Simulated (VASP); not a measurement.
# CsRe (F-43m) in VASP: further runs, part 2 of 2

VASP 6.6.1.

## 3. Band structure, PW91

File INCAR:

```
  ALGO = Normal
  EDIFF = 1E-7
  ENCUT = 520
  GGA = 91
  ISIF = 2
  ISMEAR = -1
  LASPH = T
  LCHARG = F
  LMAXMIX = 4
  LREAL = F
  LWAVE = F
  NBANDS = 15
  NELM = 100
  PREC = Accurate
  SIGMA = 0.05
```

File KPOINTS:

```
k-points
0
Gamma
  7 7 7
```

File POSCAR:

```
CsRe
1.0
    0.0000000000      3.4223023900      3.4223023900
    3.4223023900      0.0000000000      3.4223023900
    3.4223023900      3.4223023900      0.0000000000
Cs Re
1 1
Direct
    0.2500000000      0.2500000000      0.2500000000
    0.5000000000      0.5000000000      0.5000000000
```

File KPOINTS_OPT:

```
path GXWKGLUWLK,UX
10
line-mode
reciprocal
 0.0000000000  0.0000000000  0.0000000000  G
 0.5000000000  0.0000000000  0.5000000000  X

 0.5000000000  0.0000000000  0.5000000000  X
 0.5000000000  0.2500000000  0.7500000000  W

 0.5000000000  0.2500000000  0.7500000000  W
 0.3750000000  0.3750000000  0.7500000000  K

 0.3750000000  0.3750000000  0.7500000000  K
 0.0000000000  0.0000000000  0.0000000000  G

 0.0000000000  0.0000000000  0.0000000000  G
 0.5000000000  0.5000000000  0.5000000000  L

 0.5000000000  0.5000000000  0.5000000000  L
 0.6250000000  0.2500000000  0.6250000000  U

 0.6250000000  0.2500000000  0.6250000000  U
 0.5000000000  0.2500000000  0.7500000000  W

 0.5000000000  0.2500000000  0.7500000000  W
 0.5000000000  0.5000000000  0.5000000000  L

 0.5000000000  0.5000000000  0.5000000000  L
 0.3750000000  0.3750000000  0.7500000000  K

 0.6250000000  0.2500000000  0.6250000000  U
 0.5000000000  0.0000000000  0.5000000000  X
```

Potentials or basis: VASP PAW PBE potentials, release 64 (Cs_sv, Re).

Launch:

```bash
cat potpaw_PBE.64/Cs_sv/POTCAR potpaw_PBE.64/Re/POTCAR > POTCAR
mpirun -np 1 vasp_std > vasp.out
```

OUTCAR:

```text
EDIFF = 1E-7
   ENCUT = 520
   GGA = 91
   ISIF = 2
   ISMEAR = -1
   LASPH = T
   LREAL = F
   NELM = 100
   PREC = Accurate

 ion  position               nearest neighbor table
   1  0.250  0.250  0.250-   2 2.96   2 2.96   2 2.96   2 2.96
   2  0.500  0.500  0.500-   1 2.96   1 2.96   1 2.96   1 2.96

  LATTYP: Found a face centered cubic cell.
 ALAT       =     6.8446047800

  Lattice vectors:

 A1 = (   0.0000000000,   3.4223023900,   3.4223023900)
 A2 = (   3.4223023900,   0.0000000000,   3.4223023900)
 A3 = (   3.4223023900,   3.4223023900,   0.0000000000)

Analysis of symmetry for initial positions (statically):
=====================================================================
 Subroutine PRICEL returns:
 Original cell was already a primitive cell.

 Routine SETGRP: Setting up the symmetry group for a
 face centered cubic supercell.

 Subroutine GETGRP returns: Found 24 space group operations
 (whereof 24 operations were pure point group operations)
 out of a pool of 48 trial point group operations.

The static configuration has the point symmetry T_d .

Analysis of symmetry for dynamics (positions and initial velocities):
=====================================================================
 Subroutine PRICEL returns:
 Original cell was already a primitive cell.

 Routine SETGRP: Setting up the symmetry group for a
 face centered cubic supercell.

 Subroutine GETGRP returns: Found 24 space group operations
 (whereof 24 operations were pure point group operations)
 out of a pool of 48 trial point group operations.

The dynamic configuration has the point symmetry T_d .

 Subroutine INISYM returns: Found 24 space group operations
 (whereof 24 operations are pure point group operations),
 and found     1 'primitive' translations

----------------------------------------------------------------------------------------

                                     Primitive cell

  volume of cell :      80.1651

  direct lattice vectors                    reciprocal lattice vectors
     0.000000000  3.422302390  3.422302390    -0.146100474  0.146100474  0.146100474
     3.422302390  0.000000000  3.422302390     0.146100474 -0.146100474  0.146100474
     3.422302390  3.422302390  0.000000000     0.146100474  0.146100474 -0.146100474

  length of vectors
     4.839866454  4.839866454  4.839866454     0.253053443  0.253053443  0.253053443

  position of ions in fractional coordinates (direct lattice)
     0.250000000  0.250000000  0.250000000
     0.500000000  0.500000000  0.500000000

  ion indices of the primitive-cell ions
   primitive index   ion index
                 1           1
                 2           2

----------------------------------------------------------------------------------------

 KPOINTS: k-points

Automatic generation of k-mesh.
 Grid dimensions read from file:
 generate k-points for:    7    7    7

 Generating k-lattice:

  Cartesian coordinates                     Fractional coordinates (reciprocal lattice)
    -0.020871496  0.020871496  0.020871496     0.142857143  0.000000000  0.000000000
     0.020871496 -0.020871496  0.020871496     0.000000000  0.142857143  0.000000000
     0.020871496  0.020871496 -0.020871496     0.000000000  0.000000000  0.142857143

  Length of vectors
     0.036150492  0.036150492  0.036150492

  Shift w.r.t. Gamma in fractional coordinates (k-lattice)
     0.000000000  0.000000000  0.000000000

 Subroutine IBZKPT returns following result:
 ===========================================

 Found     20 irreducible k-points:

 Following reciprocal coordinates:
            Coordinates               Weight
  0.000000  0.000000  0.000000      1.000000
  0.142857  0.000000  0.000000      8.000000
  0.285714  0.000000  0.000000      8.000000
  0.428571  0.000000  0.000000      8.000000
  0.142857  0.142857  0.000000      6.000000
  0.285714  0.142857  0.000000     24.000000
[... 12 lines left out ...]
 -0.428571  0.428571  0.142857     24.000000
 -0.285714  0.428571  0.142857     24.000000
   k-points           NKPTS =     20   k-points in BZ     NKDIM =     20   number of bands    NBANDS=     15
   number of dos      NEDOS =    301   number of ions     NIONS =      2
   total plane-waves  NPLWV =  46656
   dimension x,y,z NGX =    36 NGY =   36 NGZ =   36
   dimension x,y,z NGXF=    72 NGYF=   72 NGZF=   72
   ions per type =               1   1
   NGX,Y,Z   is equivalent  to a cutoff of  12.37, 12.37, 12.37 a.u.
   NGXF,Y,Z  is equivalent  to a cutoff of  24.73, 24.73, 24.73 a.u.
 SYSTEM =  unknown system
   PREC   = accura    normal or accurate (medium, high low for compatibility)
   ISTART =      0    job   : 0-new  1-cont  2-samecut
   ICHARG =      2    charge: 1-file 2-atom 10-const
   ISPIN  =      1    spin polarized calculation?
   LNONCOLLINEAR =      F non collinear calculations
   LSORBIT =      F    spin-orbit coupling
   LASPH  =      T    aspherical Exc in radial PAW
   ENCUT  =  520.0 eV  38.22 Ry    6.18 a.u.   9.00  9.00  9.00*2*pi/ulx,y,z
   NELM   =    100;   NELMIN=  2; NELMDL= -5     # of ELM steps
   EDIFF  = 0.1E-06   stopping-criterion for ELM
   LREAL  =      F    real-space projection
   EDIFFG = 0.1E-05   stopping-criterion for IOM
   NSW    =      0    number of steps for IOM
   IBRION =     -1    ionic relax: 0-MD 1-quasi-New 2-CG
   NFREE  =      0    steps in history (QN), initial steepest desc. (CG)
   ISIF   =      2    stress and relaxation
   ISYM   =      2    0-nonsym 1-usesym 2-fastsym
   POTIM  = 0.5000    time-step for ionic-motion
   TEBEG  =    0.0;   TEEND  =   0.0 temperature during run
   PSTRESS=    0.0 pullay stress
   NELECT =      16.0000    total number of electrons
   NUPDOWN=      -1.0000    fix difference up-down
   EMIN   =  10.00;   EMAX   =-10.00  energy-range for DOS
   EFERMI =   0.00;   METHOD = LEGACY
   ISMEAR =    -1;   SIGMA  =   0.05  broadening in eV -4-tet -1-fermi 0-gaus
   EFERMI_NEDOS =   21; number of points for ismear=-14 and -15
   IALGO  =     38    algorithm
   IMIX   =      4    mixing-type and parameters
     AMIX     =   0.40;   BMIX     =  1.00
     AMIX_MAG =   1.60;   BMIX_MAG =  1.00
  volume/ion in A,a.u.               =      40.08       270.49
  Fermi-wavevector in a.u.,A,eV,Ry     =   0.956724  1.807945 12.453683  0.915320
  Thomas-Fermi vector in A             =   2.085677
   LORBIT       =      0    0 simple, 1 ext, 2 COOP (PROOUT), +10 PAW based schemes
   GGA     = 91    functional components
   LHFCALC =     F    Hartree Fock is set to
   AEXX    =    0.0000 exact exchange contribution
   IVDW    =     0    specifies the selected vdW correction
   LEPSILON=     F    determine dielectric tensor
   LRPA    =     F    only Hartree local field effects (RPA)
 non-spin polarized calculation
  energy-cutoff  :      520.00
  volume of cell :       80.17
 maximum number of plane-waves:      2180
   NGX = 17   NGY = 17   NGZ = 17

 number of electron      16.0000001 magnetization

 Free energy of the ion-electron system (eV)
  ---------------------------------------------------
  ext. energy  EPLUGINS =         0.00000000
  ---------------------------------------------------
  free energy    TOTEN  =        -4.91409809 eV

  energy without entropy =       -4.84901809  energy(sigma->0) =       -4.88155809

 E-fermi :   1.2674     XC(G=0):  -8.5403

 val. band max:        1.2485770337   @ k =   0.4286   0.2857   0.0000
 cond. band min:       1.2770339241   @ k =  -0.4286   0.4286   0.0000
 fundamental gap:      0.0284568904
 Fermi energy:         1.2674440738

 k-point     1 :       0.0000    0.0000    0.0000
  band No.  band energies     occupation
      1     -20.5519      2.00000
      2      -7.5720      2.00000
      3      -7.5720      2.00000
      4      -7.5720      2.00000
      5      -1.0218      2.00000
      6       0.6466      1.99999
      7       0.6466      1.99999
      8       1.7499      0.00013
      9       1.7499      0.00013
     10       1.7499      0.00013
     11       4.6709      0.00000
     12       4.6709      0.00000
     13       4.6709      0.00000
     14       8.1109      0.00000
[... 329 lines left out ...]
      2      -7.9409      2.00000
      3      -7.7412      2.00000
      4      -7.5874      2.00000
      5       0.1959      2.00000
      6       0.4050      2.00000
      7       0.8303      1.99968
      8       1.2149      1.48180
      9       1.5143      0.01425
     10       1.7800      0.00007
     11       4.1516      0.00000
     12       4.8848      0.00000
     13       6.1738      0.00000
     14       7.2833      0.00000
     15       8.8015      0.00000

------------------------ aborting loop because EDIFF is reached ----------------------------------------

  FORCE on cell =-STRESS in cart. coord.  units (eV):
  Direction    XX          YY          ZZ          XY          YZ          ZX
  --------------------------------------------------------------------------------------
  -------------------------------------------------------------------------------------
  Total       -0.4605993     -0.4605993     -0.4605993      0.0000000      0.0000000      0.0000000
  in kB       -9.2055293     -9.2055293     -9.2055293      0.0000000      0.0000000      0.0000000
  external PRESSURE =      -9.2055293 kB  Pullay stress =       0.0000000 kB

 VOLUME and BASIS-vectors are now :
 -----------------------------------------------------------------------------
  energy-cutoff  :      520.00
  volume of cell :       80.17
      direct lattice vectors                 reciprocal lattice vectors
     0.000000000  3.422302390  3.422302390    -0.146100474  0.146100474  0.146100474
     3.422302390  0.000000000  3.422302390     0.146100474 -0.146100474  0.146100474
     3.422302390  3.422302390  0.000000000     0.146100474  0.146100474 -0.146100474

 POSITION                                       TOTAL-FORCE (eV/Angst)
 -----------------------------------------------------------------------------------
      1.71115      1.71115      1.71115        -0.000000     -0.000000     -0.000000
      3.42230      3.42230      3.42230         0.000000      0.000000      0.000000
 -----------------------------------------------------------------------------------
    total drift:                                0.000000      0.000000      0.000000

  FREE ENERGIE OF THE ION-ELECTRON SYSTEM (eV)
  ---------------------------------------------------
  free  energy   TOTEN  =        -4.9140980876 eV

  energy  without entropy=       -4.8490180889  energy(sigma->0) =       -4.88155809
```

Run time: 96 s. Hardware: 1 thread of Intel Xeon Platinum 8259CL at 2.50GHz (Skylake/Cascade Lake), shared host; peak memory 0.23 GiB.

Results:

```
Free energy             : -4.9141 eV
Pressure                : -0.9 GPa
Band gap along the path : none (metal or under the smearing width)
```

Levels at the corners of the path, in eV from the Fermi level:
```tsv
point	band 4	band 5	band 6	band 7	band 8	band 9	band 10	band 11	band 12	band 13
Γ	-8.84	-2.29	-0.62	-0.62	0.48	0.48	0.48	3.40	3.40	3.40
X	-8.86	-1.05	-0.99	-0.18	-0.18	-0.13	0.91	2.00	5.01	5.86
X	-8.86	-1.05	-0.99	-0.18	-0.18	-0.13	0.91	2.00	5.01	5.86
W	-8.86	-1.07	-0.93	-0.41	-0.07	0.29	0.57	3.01	3.43	4.88
W	-8.86	-1.07	-0.93	-0.41	-0.07	0.29	0.57	3.01	3.43	4.88
K	-8.85	-1.11	-0.77	-0.48	-0.03	0.13	0.59	2.53	4.42	4.78
K	-8.85	-1.11	-0.77	-0.48	-0.03	0.13	0.59	2.53	4.42	4.78
Γ	-8.84	-2.29	-0.62	-0.62	0.48	0.48	0.48	3.40	3.40	3.40
Γ	-8.84	-2.29	-0.62	-0.62	0.48	0.48	0.48	3.40	3.40	3.40
L	-8.83	-0.67	-0.50	-0.50	-0.50	0.04	0.04	2.81	4.20	4.20
L	-8.83	-0.67	-0.50	-0.50	-0.50	0.04	0.04	2.81	4.20	4.20
U	-8.85	-1.11	-0.77	-0.48	-0.03	0.13	0.59	2.53	4.42	4.78
U	-8.85	-1.11	-0.77	-0.48	-0.03	0.13	0.59	2.53	4.42	4.78
W	-8.86	-1.07	-0.93	-0.41	-0.07	0.29	0.57	3.01	3.43	4.88
W	-8.86	-1.07	-0.93	-0.41	-0.07	0.29	0.57	3.01	3.43	4.88
L	-8.83	-0.67	-0.50	-0.50	-0.50	0.04	0.04	2.81	4.20	4.20
L	-8.83	-0.67	-0.50	-0.50	-0.50	0.04	0.04	2.81	4.20	4.20
K	-8.85	-1.11	-0.77	-0.48	-0.03	0.13	0.59	2.53	4.42	4.78
U	-8.85	-1.11	-0.77	-0.48	-0.03	0.13	0.59	2.53	4.42	4.78
X	-8.86	-1.05	-0.99	-0.18	-0.18	-0.13	0.91	2.00	5.01	5.86
```

Caveat: the PAW data sets were made with another functional, which shifts forces and pressure a little; spin-orbit coupling is left out, which moves the levels of the heavy elements.

## 4. Band structure, r2SCAN

Changes to INCAR since step 3:

```diff
@@ -3,3 +3,2 @@
   ENCUT = 520
-  GGA = 91
   ISIF = 2
@@ -9,4 +8,6 @@
   LMAXMIX = 4
+  LMIXTAU = T
   LREAL = F
   LWAVE = F
+  METAGGA = R2SCAN
   NBANDS = 15
```

KPOINTS is that of step 3.

POSCAR is that of step 3.

KPOINTS_OPT is that of step 3.

Launch:

```bash
cat potpaw_PBE.64/Cs_sv/POTCAR potpaw_PBE.64/Re/POTCAR > POTCAR
mpirun -np 1 vasp_std > vasp.out
```

It took 6.7 min on 1 thread of Intel Xeon Platinum 8259CL at 2.50GHz (Skylake/Cascade Lake), shared host; peak memory 0.22 GiB.

The run converged. Its results:

* Free energy: -68.5487 eV
* Pressure: -1.3 GPa
* Band gap along the path: none (metal or under the smearing width)

Levels at the corners of the path, in eV from the Fermi level:
| point | band 4 | band 5 | band 6 | band 7 | band 8 | band 9 | band 10 | band 11 | band 12 | band 13 |
| --- | --- | --- | --- | --- | --- | --- | --- | --- | --- | --- |
| Γ | -9.37 | -2.35 | -0.86 | -0.86 | 0.52 | 0.52 | 0.52 | 3.47 | 3.47 | 3.47 |
| X | -9.39 | -1.25 | -1.02 | -0.38 | -0.16 | -0.16 | 0.84 | 2.16 | 5.11 | 6.06 |
| X | -9.39 | -1.25 | -1.02 | -0.38 | -0.16 | -0.16 | 0.84 | 2.16 | 5.11 | 6.06 |
| W | -9.40 | -1.09 | -1.07 | -0.62 | -0.03 | 0.22 | 0.50 | 3.14 | 3.62 | 5.00 |
| W | -9.40 | -1.09 | -1.07 | -0.62 | -0.03 | 0.22 | 0.50 | 3.14 | 3.62 | 5.00 |
| K | -9.38 | -1.19 | -0.90 | -0.63 | -0.01 | 0.05 | 0.53 | 2.67 | 4.56 | 4.96 |
| K | -9.38 | -1.19 | -0.90 | -0.63 | -0.01 | 0.05 | 0.53 | 2.67 | 4.56 | 4.96 |
| Γ | -9.37 | -2.35 | -0.86 | -0.86 | 0.52 | 0.52 | 0.52 | 3.47 | 3.47 | 3.47 |
| Γ | -9.37 | -2.35 | -0.86 | -0.86 | 0.52 | 0.52 | 0.52 | 3.47 | 3.47 | 3.47 |
| L | -9.36 | -0.73 | -0.73 | -0.71 | -0.48 | 0.05 | 0.05 | 2.92 | 4.32 | 4.32 |
| L | -9.36 | -0.73 | -0.73 | -0.71 | -0.48 | 0.05 | 0.05 | 2.92 | 4.32 | 4.32 |
| U | -9.38 | -1.19 | -0.90 | -0.63 | -0.01 | 0.05 | 0.53 | 2.67 | 4.56 | 4.96 |
| U | -9.38 | -1.19 | -0.90 | -0.63 | -0.01 | 0.05 | 0.53 | 2.67 | 4.56 | 4.96 |
| W | -9.40 | -1.09 | -1.07 | -0.62 | -0.03 | 0.22 | 0.50 | 3.14 | 3.62 | 5.00 |
| W | -9.40 | -1.09 | -1.07 | -0.62 | -0.03 | 0.22 | 0.50 | 3.14 | 3.62 | 5.00 |
| L | -9.36 | -0.73 | -0.73 | -0.71 | -0.48 | 0.05 | 0.05 | 2.92 | 4.32 | 4.32 |
| L | -9.36 | -0.73 | -0.73 | -0.71 | -0.48 | 0.05 | 0.05 | 2.92 | 4.32 | 4.32 |
| K | -9.38 | -1.19 | -0.90 | -0.63 | -0.01 | 0.05 | 0.53 | 2.67 | 4.56 | 4.96 |
| U | -9.38 | -1.19 | -0.90 | -0.63 | -0.01 | 0.05 | 0.53 | 2.67 | 4.56 | 4.96 |
| X | -9.39 | -1.25 | -1.02 | -0.38 | -0.16 | -0.16 | 0.84 | 2.16 | 5.11 | 6.06 |

Caveat: the PAW data sets were made with another functional, which shifts forces and pressure a little; spin-orbit coupling is left out, which moves the levels of the heavy elements.

## 5. The runs side by side

```csv
level,pressure (GPa)
AM05,-2.4
PW91,-0.9
r2SCAN,-1.3
```

Alike in all rows: task band structure; potentials or basis VASP PAW PBE potentials, release 64 (Cs_sv, Re); no spin polarisation; cell as given; k mesh 7 × 7 × 7; cutoff (eV) 520; smearing fermi-dirac 0.05 eV.

The pressure there spans -2.4 GPa (AM05) to -0.9 GPa (PW91); a positive pressure means that this level wants a larger cell, a negative one a smaller.

Caveats: the PAW data sets were made with another functional, which shifts forces and pressure a little; spin-orbit coupling is left out, which moves the levels of the heavy elements.

Total energies depend on the potentials used, so only differences within one code and one set of settings carry meaning.
